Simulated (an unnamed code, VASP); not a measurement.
**PtSe2: VASP beside the unnamed code**

Wanted: the spread between two codes on one cell, functional and k mesh. The cell is generated by rule, not measured, and may not be a known phase. The cell is taken from a series of runs on this material, whose earlier steps may have relaxed, scaled, displaced or heated it; both programs get it as it stands.

Method: plane waves, with VASP 6.6.1 beside it; LDA, in the unnamed code.

The structure was built from a prototype and need not be the compound's stable phase.

## 1. The starting structure

Symmetry: P4_2/mnm, No. 136, tetragonal system. Conventional cell: a = 5.634 Å, b = 5.634 Å, c = 3.963 Å, α = 90.00°, β = 90.00°, γ = 90.00°. Nearest to Pt lie 6 Se at 2.47 to 2.49 Å. Nearest to Se lie 3 Pt at 2.47 to 2.49 Å. Farther neighbours and most contacts between anions are not listed.

## 2. VASP: single point, LDA, pair 1

With cell and atoms fixed, the geometry can't cause a difference; cores, projectors, grids and the points listed under the comparison can.

Lines of VASP's logs that name or quote its potential files are left out.

INCAR reads:

```
SYSTEM = PtSe2
PREC = Accurate
ENCUT = 500
EDIFF = 1E-06
NELM = 120
ISMEAR = 1
SIGMA = 0.2
LREAL = .FALSE.
ALGO = Normal
GGA = PW92
NBANDS = 56
LASPH = .TRUE.
LORBIT = 11
LWAVE = .FALSE.
LCHARG = .FALSE.
ISIF = 2
GGA_COMPAT = .FALSE.
KPAR = 2
```

POSCAR reads:

```
PtSe2
1.0
    0.0000000000      0.0000000000      3.9630057640
    5.6340289577      0.0000000000      0.0000000000
    0.0000000000     11.2680579154      0.0000000000
Pt Se
4 8
Direct
    0.0000000000      0.0000000000      0.0000000000
    0.0000000000      0.0000000000      0.5000000000
    0.5000000000      0.5000000000      0.2500000000
    0.5000000000      0.5000000000      0.7500000000
    0.0000000000      0.3098714240      0.1549357120
    0.0000000000      0.3098714240      0.6549357120
    0.0000000000      0.6901285760      0.3450642880
    0.0000000000      0.6901285760      0.8450642880
    0.5000000000      0.8098714240      0.0950642880
    0.5000000000      0.8098714240      0.5950642880
    0.5000000000      0.1901285760      0.4049357120
    0.5000000000      0.1901285760      0.9049357120
```

KPOINTS reads:

```
Automatic mesh
0
Gamma
10 6 4
0 0 0
```

Potentials, in the order of the species: Pt and Se (LDA family, release 64).

Started as:

```console
mpirun -np 2 vasp_std
```

Numbers of over 12 decimals in the logs are rounded to 6 here.

Output:

```text
[banner, memory and clock lines left out]
running    2 mpi-ranks, on    1 nodes
 distrk:  each k-point on    1 cores,    2 groups
 distr:  one band on    1 cores,    1 groups

 POSCAR found type information on POSCAR PtSe
 POSCAR found :  2 types and      12 ions
|                                                                             |
|               ----> ADVICE to this user running VASP <----                  |
|                                                                             |
|     You enforced a specific xc type in the INCAR file but a different       |
|     [... a line on the potential file left out ...]
|     I HOPE YOU KNOW WHAT YOU ARE DOING!                                     |
|                                                                             |

 LDA part: xc-table for (Slater(with rela. corr.)+PW92), standard interpolation
 POSCAR, INCAR and KPOINTS ok, starting setup
 FFT: planning ... GRIDC
 FFT: planning ... GRID_SOFT
 FFT: planning ... GRID
 WAVECAR not read
 entering main loop
       N       E                     dE             d eps       ncg     rms          rms(c)
DAV:   1     0.504755265321E+03    0.50476E+03   -0.38939E+04  8064   0.136E+03
DAV:   2    -0.300240766575E+02   -0.53478E+03   -0.51583E+03  9408   0.261E+02
DAV:   3    -0.673557430112E+02   -0.37332E+02   -0.36063E+02  9616   0.661E+01
DAV:   4    -0.681303598780E+02   -0.77462E+00   -0.77026E+00  9320   0.101E+01
DAV:   5    -0.681465762517E+02   -0.16216E-01   -0.16209E-01  9520   0.135E+00    0.279E+01
DAV:   6    -0.656766956998E+02    0.24699E+01   -0.26163E+01  9040   0.278E+01    0.207E+01
DAV:   7    -0.643331511796E+02    0.13435E+01   -0.64751E+00  8568   0.154E+01    0.871E+00
DAV:   8    -0.642397021187E+02    0.93449E-01   -0.65176E-01  8792   0.263E+00    0.207E+00
DAV:   9    -0.641943503141E+02    0.45352E-01   -0.92102E-02  9008   0.183E+00    0.472E-01
DAV:  10    -0.641946191289E+02   -0.26881E-03   -0.15115E-02  8864   0.420E-01    0.115E-01
DAV:  11    -0.641946573979E+02   -0.38269E-04   -0.59567E-04  9448   0.138E-01    0.601E-02
DAV:  12    -0.641946236311E+02    0.33767E-04   -0.14272E-04  8880   0.734E-02    0.587E-03
DAV:  13    -0.641946238666E+02   -0.23546E-06   -0.75041E-06  8480   0.988E-03
   1 F= -.64194624E+02 E0= -.64188277E+02  d E =-.190412E-01
```

Parts of OUTCAR (step 2):

```text
ion  position               nearest neighbor table
   1  0.000  0.000  0.000-   5 2.47   8 2.47   9 2.49  12 2.49   9 2.49  12 2.49
   2  0.000  0.000  0.500-   6 2.47   7 2.47  10 2.49  11 2.49  10 2.49  11 2.49
   3  0.500  0.500  0.250-   9 2.47  11 2.47   5 2.49   7 2.49   5 2.49   7 2.49
   4  0.500  0.500  0.750-  10 2.47  12 2.47   6 2.49   8 2.49   6 2.49   8 2.49
   5  0.000  0.310  0.155-   1 2.47   3 2.49   3 2.49
   6  0.000  0.310  0.655-   2 2.47   4 2.49   4 2.49
   7  0.000  0.690  0.345-   2 2.47   3 2.49   3 2.49
   8  0.000  0.690  0.845-   1 2.47   4 2.49   4 2.49
   9  0.500  0.810  0.095-   3 2.47   1 2.49   1 2.49
  10  0.500  0.810  0.595-   4 2.47   2 2.49   2 2.49
  11  0.500  0.190  0.405-   3 2.47   2 2.49   2 2.49
  12  0.500  0.190  0.905-   4 2.47   1 2.49   1 2.49

  LATTYP: Found a simple orthorhombic cell.
 ALAT       =     3.9630057640
 B/A-ratio  =     1.4216555042
 C/A-ratio  =     2.8433110085

 Subroutine GETGRP returns: Found  8 space group operations
 (whereof  4 operations were pure point group operations)

The static configuration has the point symmetry C_2h.
 The point group associated with its full space group is D_2h.

 Found     72 irreducible k-points:

   k-points           NKPTS =     72   k-points in BZ     NKDIM =     72   number of bands    NBANDS=     56

   dimension x,y,z NGX =    30 NGY =   42 NGZ =   84
   dimension x,y,z NGXF=    60 NGYF=   84 NGZF=  168

   ENCUT  =  500.0 eV  36.75 Ry    6.06 a.u.   7.23 10.27 20.54*2*pi/ulx,y,z

   NELECT =      88.0000    total number of electrons

 k-points in reciprocal lattice and weights: Automatic mesh
   0.00000000  0.00000000  0.00000000       0.004
   0.10000000  0.00000000  0.00000000       0.008
   0.20000000  0.00000000  0.00000000       0.008
   0.30000000  0.00000000  0.00000000       0.008
   0.40000000  0.00000000  0.00000000       0.008
   0.50000000  0.00000000  0.00000000       0.004
   0.00000000  0.16666667  0.00000000       0.008
   0.10000000  0.16666667  0.00000000       0.017
   0.20000000  0.16666667  0.00000000       0.017
[...]
0.40000000  0.50000000  0.50000000       0.008
   0.50000000  0.50000000  0.50000000       0.004

 average (electrostatic) potential at core
       1 -69.2646       2 -69.2646       3 -69.2646       4 -69.2646       5 -59.3388
       6 -59.3388       7 -59.3388       8 -59.3388       9 -59.3388      10 -59.3388
      11 -59.3388      12 -59.3388

 E-fermi :   5.4955

 k-point     1 :       0.0000    0.0000    0.0000
  band No.  band energies     occupation
    ...
     38       4.1596      2.00000
     39       4.4979      2.00000
     40       4.8329      2.00003
     41       4.9044      2.00024
     42       4.9044      2.00024
     43       5.7408     -0.07091
     44       5.7413     -0.07091
     45       6.0295     -0.00105
     46       7.6576     -0.00000
     47       7.6576     -0.00000
    ...

 k-point     2 :       0.1000    0.0000    0.0000
  band No.  band energies     occupation
    ...
     38       4.4505      2.00000
     39       4.4505      2.00000
     40       4.8090      2.00001
     41       4.8964      2.00019
     42       4.8964      2.00019
     43       5.6794     -0.02924
     44       5.6798     -0.02992
     45       5.8489     -0.03147
     46       7.1351     -0.00000
     47       7.1351     -0.00000
    ...

 k-point     3 :       0.2000    0.0000    0.0000
  band No.  band energies     occupation
    ...
     41       5.0512      2.00733
     42       5.0512      2.00733
     43       5.4170      1.61085
     44       5.4541      1.34222
     45       5.4544      1.33935
     46       6.3107     -0.00000
     47       6.3107     -0.00000
     48       7.0358     -0.00000
     49       7.0359     -0.00000
     50       7.1758     -0.00000
    ...

  Total        0.3879789      0.3853934      0.4315812      0.0000000      0.0000000      0.0000000
  in kB        2.4707329      2.4542682      2.7484018      0.0000000      0.0000000      0.0000000
  external PRESSURE =       2.5578010 kB  Pullay stress =       0.0000000 kB

  energy-cutoff  :      500.00
  volume of cell :      251.59
      direct lattice vectors                 reciprocal lattice vectors
     0.000000000  0.000000000  3.963005764     0.000000000  0.000000000  0.252333723
     5.634028958  0.000000000  0.000000000     0.177492875  0.000000000  0.000000000
     0.000000000 11.268057915  0.000000000     0.000000000  0.088746438  0.000000000

 POSITION                                       TOTAL-FORCE (eV/Angst)
 -----------------------------------------------------------------------------------
      0.00000      0.00000      0.00000         0.000000      0.000000     -0.000000
      0.00000      5.63403      0.00000         0.000000      0.000000     -0.000000
      2.81701      2.81701      1.98150        -0.000000      0.000000      0.000000
      2.81701      8.45104      1.98150        -0.000000      0.000000      0.000000
      1.74582      1.74582      0.00000        -0.018423     -0.021556     -0.000000
      1.74582      7.37985      0.00000        -0.018423     -0.021556     -0.000000
      3.88820      3.88820      0.00000         0.018423      0.021556      0.000000
      3.88820      9.52223      0.00000         0.018423      0.021556      0.000000
      4.56284      1.07119      1.98150        -0.018423      0.021556     -0.000000
      4.56284      6.70522      1.98150        -0.018423      0.021556     -0.000000
      1.07119      4.56284      1.98150         0.018423     -0.021556      0.000000
      1.07119     10.19687      1.98150         0.018423     -0.021556      0.000000
 -----------------------------------------------------------------------------------
    total drift:                                0.000000      0.000000      0.000000

  FREE ENERGIE OF THE ION-ELECTRON SYSTEM (eV)
  ---------------------------------------------------
  free  energy   TOTEN  =       -64.1946238666 eV

  energy  without entropy=      -64.1755826542  energy(sigma->0) =      -64.18827680

 total charge
# of ion       s       p       d       tot
------------------------------------------
    1        0.666   0.664   8.106   9.436
    2        0.666   0.664   8.106   9.436
    3        0.666   0.664   8.106   9.436
    4        0.666   0.664   8.106   9.436
    5        1.488   2.227   0.071   3.787
    6        1.488   2.227   0.071   3.787
    7        1.488   2.227   0.071   3.787
    8        1.488   2.227   0.071   3.787
    9        1.488   2.227   0.071   3.787
   10        1.488   2.227   0.071   3.787
   11        1.488   2.227   0.071   3.787
   12        1.488   2.227   0.071   3.787
--------------------------------------------------
tot         14.570  20.477  32.991  68.037

[... 3 further parts left out ...]
```

The run ends at a pressure of 0.26 GPa, with forces up to 0.028 eV/Å.

## 3. The unnamed code: single point, LDA, pair 1

The unnamed code runs on its default PAW (the set named soft_2) files.

The same cell, functional (in two slightly different forms), mesh and smearing now go to the unnamed code, which takes its cutoff from its data sets.

input.yaml reads:

```yaml
crystal:
  lattice:
    - [0.0, 0.0, 3.963005764]
    - [5.6340289577, 0.0, 0.0]
    - [0.0, 11.2680579154, 0.0]
  atoms:
    - { symbol: Pt, position: [0.0, 0.0, 0.0] }
    - { symbol: Pt, position: [0.0, 0.0, 0.5] }
    - { symbol: Pt, position: [0.5, 0.5, 0.25] }
    - { symbol: Pt, position: [0.5, 0.5, 0.75] }
    - { symbol: Se, position: [0.0, 0.309871424, 0.154935712] }
    - { symbol: Se, position: [0.0, 0.309871424, 0.654935712] }
    - { symbol: Se, position: [0.0, 0.690128576, 0.345064288] }
    - { symbol: Se, position: [0.0, 0.690128576, 0.845064288] }
    - { symbol: Se, position: [0.5, 0.809871424, 0.095064288] }
    - { symbol: Se, position: [0.5, 0.809871424, 0.595064288] }
    - { symbol: Se, position: [0.5, 0.190128576, 0.404935712] }
    - { symbol: Se, position: [0.5, 0.190128576, 0.904935712] }
kpoints:
  mp_grid: { grid: [10, 6, 4] }
hamiltonian:
  xc: lda
scf:
  occupations: { method: methfessel_paxton, width: 0.2 }
output:
  forces: true
  stress: true
  eigenvalues: true
```

Started as:

```console
dft run input.yaml --threads 8 --pin off --max-ram 14336MiB --backend cpu --events-out ev --progress --plain --runs-dir out
```

Output:

```text
Engine: dft, aarch64-unknown-linux-gnu
Pseudopotentials: kind: paw
Pseudopotential: Pt, paw, valence charge 18, recommended cutoff 420 eV (normal), Pt.paw
Pseudopotential: Se, paw, valence charge 16, recommended cutoff 420 eV (normal), Se.paw
Functional definition: SPW92
  exchange = slater_x
  correlation = pw_c
Crystal: 12 atoms, lattice volume = 251.590 Å³
Basis set: ecut = 420 eV, 4919 PW (Γ)
Bands: 120, of which v1, the nominal top of the filled ones, is band 100 counted from 1 (99 counted from 0)
Symmetry: 16 space group operations
Space group: P42/mnm (ITA 136), of the structure as read, at distance tolerance 6.3e-5 Å
k-points: 72 of 240
Non-local potential: Pt, projectors of the file, l = 0: 3, l = 1: 2, l = 2: 2, l = 3: 1
Non-local potential: Se, projectors of the file, l = 0: 2, l = 1: 2, l = 2: 3, l = 3: 1
PAW form: soft (Blöchl's): semilocal exchange-correlation on the pseudo side does not see the compensation charge
PAW frozen core: Pt, regenerated for the run's functional, and the local potential with it (the file was generated under x = pbe(κ = 0.804, μ = 0.219515), c = pbe(β = 0.066725))
PAW frozen core: Se, regenerated for the run's functional, and the local potential with it (the file was generated under x = pbe(κ = 0.804, μ = 0.219515), c = pbe(β = 0.066725))
PAW one-centre angular grid: Pt, 590 points (default); XC on 64 Gauss nodes
PAW one-centre angular grid: Se, 590 points (default); XC on 64 Gauss nodes
Initial density: superposition of atomic densities (neutral atoms: chi_scale 0, normalization atom), corrected by the library's trained network
Initial wavefunctions: pseudopotential atomic-orbital guess
Functional: x = slater, c = lda
SCF iter   1: F=—  HF=-92046.957774 eV  |F-HF|=—  |Δ(HF+E_count)|=         —  Δρ=7.55e-3  dr2=9.72e-2  ethr=1.77e-3  ⟨swp⟩=5.2  Hψ=29168  notcnv=0  defer=25
preconditioner: auto → LDOS  [metal: Δε(μ)=0.012 eV  Ē_g=10.048 eV  σ=0.200 eV  W_gap=0.05  n_scr=78 (ndim 8)  ℏωp=22.0 eV  f_vac=0.048  D(μ)=14.80/eV (n_scr^D=142)  β→1.0]
SCF iter   2: F=—  HF=-92046.943224 eV  |F-HF|=—  |Δ(HF+E_count)|=   1.45e-2  S|Δr|=    0.00e0  Δρ=3.25e-3  dr2=3.08e-2  ethr=4.86e-5  ⟨swp⟩=2.0  Hψ=16023  notcnv=0  defer=30
SCF iter   3: F=—  HF=-92046.936079 eV  |F-HF|=—  |Δ(HF+E_count)|=   7.15e-3  S|Δr|=    0.00e0  Δρ=1.43e-3  dr2=8.93e-3  ethr=1.54e-5  ⟨swp⟩=2.0  Hψ=13877  notcnv=0  defer=30
SCF iter   4: F=—  HF=-92046.934256 eV  |F-HF|=—  |Δ(HF+E_count)|=   1.82e-3  S|Δr|=    0.00e0  Δρ=6.65e-4  dr2=1.63e-3  ethr=4.46e-6  ⟨swp⟩=2.0  Hψ=10815  notcnv=0  defer=30
SCF iter   5: F=—  HF=-92046.933901 eV  |F-HF|=—  |Δ(HF+E_count)|=   3.55e-4  S|Δr|=    0.00e0  Δρ=1.82e-4  dr2=1.44e-4  ethr=8.16e-7  ⟨swp⟩=2.0  Hψ=10875  notcnv=0  defer=30
SCF iter   6: F=—  HF=-92046.933876 eV  |F-HF|=—  |Δ(HF+E_count)|=   2.51e-5  S|Δr|=    0.00e0  Δρ=2.47e-5  dr2=2.15e-6  ethr=7.19e-8  ⟨swp⟩=2.0  Hψ=10312  notcnv=0  defer=30
SCF iter   7: F=—  HF=-92046.933761 eV  |F-HF|=—  |Δ(HF+E_count)|=   1.15e-4  S|Δr|=    0.00e0  Δρ=1.07e-5  dr2=4.60e-7  ethr=1.08e-9  ⟨swp⟩=2.0  Hψ=13833  notcnv=0  defer=30
SCF iter   8: F=-92046.933761 eV  HF=-92046.933761 eV  |F-HF|=1.03e-8  |Δ(HF+E_count)|=   8.19e-8  S|Δr|=    0.00e0  Δρ=2.11e-6  dr2=1.45e-8  ethr=5.00e-11  ⟨swp⟩=8.8  Hψ=39030  notcnv=0
SCF 1 converged in 8 iterations: F = -92046.933761 eV  dr2 = 1.45e-8
  greatest PAW one-centre occupation: 1.000 electrons in one spin orbital (limit 2), on the Se atom at site 7 (counted from 0), in its partial waves of l = 2
SCF converged after 8 iterations
Stability not checked: this state was not tested for a lower state beside it, because cold or Methfessel-Paxton smearing, or corrected tetrahedra, fill the levels in a way that the test cannot read (fill_not_monotonic; see scf.lower_state_search)
Free energy (F): -92046.933761 eV
Harris-Foulkes:  -92046.933761 eV  (|F-HF|=1.03e-8)
Internal energy: -92046.914154 eV  (E = F + TS)
E sigma→0 (E₀):  -92046.928859 eV
Entropy (-TS):   -0.019607 eV (-1.634 meV/atom)
Fermi energy:    11.753425 eV
Step filling:    the computed levels leave a gap of 0.0000 eV = 0.0 smearing widths at the electron count; against every level under it full and every level over it empty, smearing changes F+E_penalty+E_count by -7.914 meV and its σ→0 estimate by -3.012 meV
--- Per-component energies (eV) ---
  E_band       = -4054.609600
  E_kinetic    = 3508.457084
  E_local      = -27627.910142  (includes V_loc(G=0)·N_el)
  E_nonlocal   = -3875.723982
  E_hartree    = 12713.316445
  E_xc         = -1870.722355
  E_vxc        = -1999.504869  (∫ρ·V_xc dr)
  E_paw        = -51334.217926  (= ΣΔE_a)
  E_vpaw       = 513.458508  (= ΣTr[D̂ρ^β])
  E_aug_tail   = -0.004260  (compensation charges beyond the density's cutoff)
  E_ewald      = -23579.703396
  E_core_change = 19.594376  (= ΣΔE_core)
  E_smearing   = -0.019607  (= −TS)
  E_closure    = -0.000000  (closes the sum)
  Σ components = -92046.933761   (vs F -92046.933761, Δ=0.00e0)
--- Forces (eV/Å), atoms counted from 1 ---
  atom   1  Pt    -0.00000000     0.00000000    -0.00000000
  atom   2  Pt    -0.00000000     0.00000000    -0.00000000
  atom   3  Pt     0.00000000     0.00000000     0.00000000
  atom   4  Pt     0.00000000     0.00000000     0.00000000
  atom   5  Se    -0.01394557    -0.01716423    -0.00000000
  atom   6  Se    -0.01394557    -0.01716423    -0.00000000
  atom   7  Se     0.01394557     0.01716423     0.00000000
  atom   8  Se     0.01394557     0.01716423     0.00000000
  atom   9  Se    -0.01394557     0.01716423    -0.00000000
  atom  10  Se    -0.01394557     0.01716423    -0.00000000
  atom  11  Se     0.01394557    -0.01716423     0.00000000
  atom  12  Se     0.01394557    -0.01716423    -0.00000000
  max |Σ_I F_I| component: 3.47e-18 eV/Å
--- Stress (GPa, compression-positive) ---
        0.006357       0.000000      -0.000000
        0.000000       0.004335       0.000000
        0.000000       0.000000      -0.050194
  P = ⅓ Tr σ = -0.0132 GPa (-0.132 kbar)
--- Band table (eV; the first three rows and the last of 72) ---
  k-point 0: bands = [... 96 lower, 11.1608, 11.1608, 11.9973, 11.9978, 12.2817, 13.9203, 13.9203, 13.9666, ... 16 higher]
  k-point 1: bands = [... 96 lower, 11.0691, 11.4670, 11.6291, 12.1560, 12.2228, 13.3825, 13.8818, 14.0473, ... 16 higher]
  k-point 2: bands = [... 96 lower, 11.0185, 11.0185, 11.8396, 11.8396, 12.7550, 12.7550, 13.9932, 13.9932, ... 16 higher]
  k-point 71: bands = [... 96 lower, 11.1563, 11.1563, 11.1563, 11.1563, 11.7307, 11.7307, 11.7307, 11.7307, ... 16 higher]
```

The job ended after 27 s (8 threads of Arm Neoverse N1, shared host; peak memory 2.2 GiB).

The column dr2 measures how far the density is from self-consistency, as an energy; F and HF (Harris–Foulkes) agree once it is small.

The run ends at a pressure of -0.01 GPa, with forces up to 0.022 eV/Å.

## 4. Side by side

Known differences besides the potentials themselves: the data sets hold 200 valence electrons in the unnamed code (on its default PAW (the set named soft_2) files) and 88 in VASP; the cutoff is 420 eV in the unnamed code and 500 eV in VASP; VASP's log shows a relativistic correction to its local exchange, the unnamed code's none. Total energies have different zeros and are not compared.

Compared:

| quantity | unnamed code | VASP | difference |
| --- | --- | --- | --- |
| pressure (GPa) | -0.01 | 0.26 | -0.27 |

The largest component of a force difference here is 4 meV/Å.

(Continued in part 2 of 2.)

[Lines on the potential files, build, host, timing and source positions are cut from VASP's logs without a mark.]

[Logs are printed without paths, hosts, clocks, repeated set-up lines and the standing remarks that a program may print on its own settings, such as how far it seeks lower states.]

[Hosts, paths, dates, database ids (printed as entryN), source tags and the programs' standing remarks are cut or masked in the printed files.]

[VASP runs that did not converge can be left out without a line of their own.]
